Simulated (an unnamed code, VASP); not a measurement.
# InSe: VASP beside the unnamed code

Aim: how closely do two programs agree when they are given the same cell, functional and k mesh? The cell is taken from a series of runs on this material, whose earlier steps may have relaxed, scaled, displaced or heated it; both programs get it as it stands.

Method: plane waves, with VASP 6.6.1 beside it; LDA, in the unnamed code.

### 1. The starting structure

The cell holds 4 atoms: 2 In and 2 Se. Its edges and angles: a = 3.903 Å, b = 3.903 Å, c = 18.100 Å, α = 90.0°, β = 90.0°, γ = 120.0°. Vacuum lies along c.

### 2. The unnamed code: zone-centre phonons, LDA

Unnamed-code runs on norm-conserving files, of PseudoDojo where its log says so.

Second derivatives magnify differences that forces hide, and they need a tight electronic threshold.

Input file input.yaml:

```yaml
crystal:
  lattice:
    - [3.9028898702, 0.0, 0.0]
    - [-1.9514449351, 3.3800017758, 0.0]
    - [0.0, 0.0, 18.1000000023]
  atoms:
    - { symbol: In, position: [0.3333333333, 0.6666666667, 0.5735801012] }
    - { symbol: In, position: [0.3333333333, 0.6666666667, 0.4264198988] }
    - { symbol: Se, position: [0.6666666667, 0.3333333333, 0.6421752897] }
    - { symbol: Se, position: [0.6666666667, 0.3333333333, 0.3578247103] }
  periodic: [true, true, false]
kpoints:
  mp_grid: { grid: [9, 9, 1] }
hamiltonian:
  xc: lda
  pseudopotentials: { kind: nc, accuracy: standard }
scf:
  occupations: { method: fixed }
output:
  eigenvalues: true
phonons:
  method: dfpt
  dielectric: true
```

On the command line:

```console
dft run input.yaml --threads 4 --pin off --max-ram 8192MiB --backend cpu --events-out ev --progress --plain --runs-dir out
```

Output:

```text
Warning: crystal.periodic: the lattice vector that does not repeat stood 0.000° off the slab's normal, 18.100 Å along it as the deck builds it. The run solves the slab on a vector along the normal, 34.093 Å long, with every atom where it was (on the deck's vector they left 12.95 Å outside them, and the widest stretch free of ions among them is 2.66 Å). A fractional position that the run reports is one of the run's ce [...]
Warning: phonons.dielectric: true without phonons.rigid_motions: the static dielectric tensor ε⁰ will be withheld (ε∞, Z* and the rows of modes are given); for a crystal or a slab, whose only rigid motions are the translations, set phonons.rigid_motions: translations
Warning: crystal.symmetry: narrowed to the stabiliser of the run's FFT grids — unitary ops 12 → 6. A phonons.method: dfpt run fills in the rows of the dynamical matrix that it does not solve by its symmetry operations, which is exact only for operations that map its FFT grids onto themselves: filled in by any other, the frequencies could depend on the order in which like atoms are typed, or, by more than the grids' own error, on where the crystal sits among the grids' points. Excluded: 6 operations. The run can therefore solve more perturbations, solve them on more k-points, or both, and cost more. [rest of the remark cut]
[...]
Pseudopotential: Se, nc, valence charge 16, recommended cutoff 1170.089609 eV (normal), Se.nc.paw (PseudoDojo's, or run here from an input of PseudoDojo's; its table is named by hamiltonian.pseudopotentials.accuracy)
Functional definition: SPW92
  exchange = slater_x
  correlation = pw_c
Crystal: 4 atoms, lattice volume = 449.754 Å³
Basis set: ecut = 1170.089609 eV, 40787 PW (Γ), exchange–correlation on 90×90×768 points (8 copies of the dense FFT grid, shifted against one another)
Bands: 35, of which v1, the nominal top of the filled ones, is band 29 counted from 1 (28 counted from 0)
Symmetry: 12 space group operations
k-points: 25 of 81 (irreducible under 2 space group operations, time reversal used)
Non-local potential: In, projectors of the file, l = 0: 2, l = 1: 2, l = 2: 2
Non-local potential: Se, projectors of the file, l = 0: 2, l = 1: 2, l = 2: 2
Initial density: superposition of atomic densities (neutral atoms: chi_scale 0, normalization atom)
Initial wavefunctions: pseudopotential atomic-orbital guess
Functional: x = slater, c = lda
iter 1 solved again at ethr=2.84e-3 eV; its pass at ethr=3.10e-3 eV (dr2=1.65e0 eV) is discarded
SCF iter   1: F=—  HF=-10202.710051 eV  |F-HF|=—  |Δ(HF+E_count)|=         —  Δρ=1.50e-2  dr2=1.65e0  ethr=2.84e-3  ⟨swp⟩=1.0  Hψ=5145  notcnv=0  defer=80
preconditioner: auto → Resta (q_TF=auto, 1.939 Å⁻¹)  ε∞=1.6  [insulator: Δε(μ)=1.954 eV  Ē_g=13.946 eV  n_scr=50 (ndim 8)  ℏωp=10.8 eV  f_vac=0.738  ε∞_Penn≈1.6  vacuum switching on, ρ_ref=1.4e-2 e/Å³]
SCF iter   2: F=—  HF=-10202.245685 eV  |F-HF|=—  |Δ(HF+E_count)|=   4.64e-1  Δρ=6.38e-3  dr2=3.73e-1  ethr=2.84e-3  ⟨swp⟩=3.8  Hψ=1314  notcnv=0  defer=100
SCF iter   3: F=—  HF=-10202.205959 eV  |F-HF|=—  |Δ(HF+E_count)|=   3.97e-2  Δρ=3.89e-3  dr2=1.34e-1  ethr=6.43e-4  ⟨swp⟩=4.1  Hψ=1902  notcnv=0  defer=100
SCF iter   4: F=—  HF=-10202.179203 eV  |F-HF|=—  |Δ(HF+E_count)|=   2.68e-2  Δρ=1.61e-3  dr2=6.79e-3  ethr=2.32e-4  ⟨swp⟩=3.9  Hψ=1336  notcnv=0  defer=100
SCF iter   5: F=—  HF=-10202.179287 eV  |F-HF|=—  |Δ(HF+E_count)|=   8.48e-5  Δρ=5.62e-4  dr2=1.11e-3  ethr=1.17e-5  ⟨swp⟩=3.7  Hψ=2133  notcnv=0  defer=100
SCF iter   6: F=—  HF=-10202.178934 eV  |F-HF|=—  |Δ(HF+E_count)|=   3.54e-4  Δρ=1.33e-4  dr2=3.84e-5  ethr=1.92e-6  ⟨swp⟩=3.0  Hψ=1860  notcnv=0  defer=100
SCF iter   7: F=—  HF=-10202.178948 eV  |F-HF|=—  |Δ(HF+E_count)|=   1.39e-5  Δρ=5.76e-5  dr2=1.22e-5  ethr=6.62e-8  ⟨swp⟩=4.4  Hψ=2203  notcnv=0  defer=100
SCF iter   8: F=—  HF=-10202.178936 eV  |F-HF|=—  |Δ(HF+E_count)|=   1.21e-5  Δρ=2.17e-5  dr2=1.36e-6  ethr=2.09e-8  ⟨swp⟩=2.9  Hψ=1666  notcnv=0  defer=100
SCF iter   9: F=—  HF=-10202.179009 eV  |F-HF|=—  |Δ(HF+E_count)|=   7.31e-5  Δρ=3.85e-6  dr2=7.70e-8  ethr=2.35e-9  ⟨swp⟩=4.2  Hψ=2158  notcnv=0  defer=99
SCF iter  10: F=—  HF=-10202.179009 eV  |F-HF|=—  |Δ(HF+E_count)|=   4.07e-9  Δρ=1.38e-6  dr2=6.83e-9  ethr=1.33e-10  ⟨swp⟩=5.6  Hψ=2418  notcnv=0  defer=99
SCF iter  11: F=-10202.179009 eV  HF=-10202.179009 eV  |F-HF|=8.88e-10  |Δ(HF+E_count)|=   2.17e-9  Δρ=1.06e-7  dr2=3.80e-11  ethr=1.00e-12  ⟨swp⟩=36.9  Hψ=15125  notcnv=0
SCF 1 converged in 11 iterations: F = -10202.179009 eV  dr2 = 3.80e-11
NSCF: frozen V_eff on 2 k-points
DFPT response loops at Γ: preconditioner auto → none (the input reference at scf.mixing.eps_inf says where Resta's filter doesn't serve); β = 0.50; Broyden in place of MSR1
the run's response loops start from zero, take more passes and end by a threshold: the memory limit or budget leaves too little room for the subspace of the ground state's own states beside the solves, or none could be made (phonons.method)
── the response to a field inside a basis, on 12×12×1 k-points: an SCF that follows is theirs, and a resumed run solves both again ──
Bands: 30, of which v1, the nominal top of the filled ones, is band 29 counted from 1 (28 counted from 0)
k-points: 42
Initial density: handed on by an earlier stage of this run
Initial wavefunctions: pseudopotential atomic-orbital guess (no wavefunctions were taken with the density)
Eigensolver: Dense (42 Hₖ)
SCF iter   1: F=—  HF=-10202.114741 eV  |F-HF|=—  |Δ(HF+E_count)|=         —  Δρ=1.21e-4  dr2=9.57e-6  ethr=1.00e-1
preconditioner: auto → Resta (q_TF=auto, 1.939 Å⁻¹)  ε∞=1.8  [insulator: Δε(μ)=1.908 eV  Ē_g=12.261 eV  n_scr=50 (ndim 8)  ℏωp=10.8 eV  f_vac=0.743  ε∞_Penn≈1.8  vacuum switching on, ρ_ref=1.1e-2 e/Å³]
SCF iter   2: F=—  HF=-10202.114742 eV  |F-HF|=—  |Δ(HF+E_count)|=   1.56e-6  Δρ=5.97e-5  dr2=2.31e-6  ethr=1.65e-8
SCF iter   3: F=—  HF=-10202.114744 eV  |F-HF|=—  |Δ(HF+E_count)|=   1.12e-6  Δρ=8.73e-6  dr2=1.61e-6  ethr=3.99e-9
SCF iter   4: F=-10202.114743 eV  HF=-10202.114743 eV  |F-HF|=7.71e-10  |Δ(HF+E_count)|=   2.72e-7  Δρ=2.10e-6  dr2=1.31e-8  ethr=2.78e-9
SCF 1 converged in 4 iterations: F = -10202.114743 eV  dr2 = 1.31e-8
DFPT response loops at Γ: mixed as the last ones told, above
SCF converged after 11 iterations
Free energy (F): -10202.179009 eV
Harris-Foulkes:  -10202.179009 eV  (|F-HF|=8.88e-10)
Internal energy: -10202.179009 eV  (E = F + TS)
E sigma→0 (E₀):  -10202.179009 eV
Fermi energy:    -6.143047 eV
--- Per-component energies (eV) ---
  E_band       = -1656.056385
  E_kinetic    = 6532.192401
  E_local      = -147607.927654  (includes V_loc(G=0)·N_el)
  E_nonlocal   = -3571.722258
  E_hartree    = 72271.786789
  E_xc         = -2373.434338
  E_vxc        = -1552.171228  (∫ρ·V_xc dr)
  E_ewald      = 64546.926052
  E_smearing   = -0.000000  (= −TS)
  E_closure    = -0.000000  (closes the sum)
  Σ components = -10202.179009   (vs F -10202.179009, Δ=0.00e0)
--- Band table (eV; the first three rows and the last of 25) ---
  k-point 0: bands = [... 25 lower, -6.6139, -6.5127, -6.5127, -6.2471, -4.3591, -3.2214, -0.9922 (-0.9922°), -0.9922 (-0.9922°), ... 2 higher]
  k-point 1: bands = [... 25 lower, -7.2563, -6.7937, -6.6688, -6.1624, -3.6778, -2.5772, -1.6135 (-1.6135°), -0.8402 (-0.8402°), ... 2 higher]
  k-point 2: bands = [... 25 lower, -8.0113, -7.1958, -7.0228, -6.1754, -3.0736, -3.0554, -1.1483 (-1.1483°), -1.0182 (-1.0182°), ... 2 higher]
  k-point 24: bands = [... 25 lower, -8.7253, -8.3781, -7.7870, -6.6295, -3.0413, -2.5839, -2.0205, -0.5671, ... 2 higher]
  ° read free of the cell's end (the report's vacuum.weakly_bound_levels)
--- Phonons (Γ-DFPT): 8 representative perturbations + reference, on 25 of 81 k-points (Σ response iterations 75) ---
  ASR residual: 2.843e-4 → 0.000e0 eV/Å²; symmetrization residual: 3.930e-4 eV/Å²
  The last average, over the group as it would stand without the narrowing to the FFT grids, took up to 3.066e-5 eV/Å² of the zone centre's force constants
  ASR residual per site (eV/Å²): 1.90e-4 2.08e-4 2.84e-4 2.82e-4
  Γ frequencies (cm⁻¹): 0.00 0.00 0.00 32.92 32.92 121.46 191.75 191.75 196.44 196.44 210.59 247.17
  ε∞ (high-frequency dielectric tensor):
        2.711175     0.000000    -0.000000
        0.000000     2.711175    -0.000000
       -0.000000    -0.000000     1.206941
  α∞ (the layer's polarisability for a field applied outside it; Å, Gaussian; ε∞ is over the cell's 34.093 Å):
        4.642543     0.000000    -0.000000
        0.000000     4.642543    -0.000000
       -0.000000    -0.000000     0.561447
  ε⁰ (static dielectric tensor): not given — the deck does not say what the cell's rigid motions are, and on a molecule in a box or a wire the rigid rotations would enter the sum over the modes at Γ. For a crystal or a slab, whose only rigid motions are the translations, set phonons.rigid_motions: translations.
  Born effective charges Z* (e; rows j = field, columns β = displacement):
    site 0:
         2.29324    0.00000   -0.00000
         0.00000    2.29324    0.00000
        -0.00000   -0.00000    0.16047
    site 1:
         2.29324    0.00000   -0.00000
         0.00000    2.29324   -0.00000
        -0.00000   -0.00000    0.16047
    site 2:
        -2.29324    0.00000    0.00000
        -0.00000   -2.29324    0.00000
         0.00000    0.00000   -0.16047
    site 3:
        -2.29324   -0.00000    0.00000
        -0.00000   -2.29324   -0.00000
         0.00000    0.00000   -0.16047
  Z* charge neutrality: 7.686e-3 e pre-enforcement
  solved inside a basis spanned on kpoints, on 12×12×1 k-points transformed towards the longest dipole: ε∞ is read to err by 8.7e-3, Z* by 2.1e-2 e (field_mesh: kpoints solves on kpoints); Z* is corrected for what the basis lacks
  optical modes at Γ without the LO–TO term, one row a degenerate level:
      ω (cm⁻¹)  modes    IR ((D/Å)²/amu)
         32.92      2             0.0000
        121.46      1             0.0000
        191.75      2             0.0000
        196.44      2            10.3723
        210.59      1             0.0254
        247.17      1             0.0000
```

Wall time 17 min (4 threads of Arm Neoverse V2, shared host); peak memory 6.3 GiB.

In the SCF lines HF is the Harris–Foulkes energy and dr2 the Hartree energy of the density residual, in eV; the loop may stop once dr2 is under the threshold and the program's other checks hold. Hψ counts applications of the Hamiltonian.

(Part 1 of 3 ends here.)

[Lines on the potential files, build, host, timing and source positions are cut from VASP's logs without a mark.]

[Logs are printed without paths, hosts, clocks, repeated set-up lines and the standing remarks that a program may print on its own settings, such as how far it seeks lower states.]

[Hosts, paths, dates, database ids (printed as entryN), source tags and the programs' standing remarks are cut or masked in the printed files.]

[VASP runs that did not converge can be left out without a line of their own.]
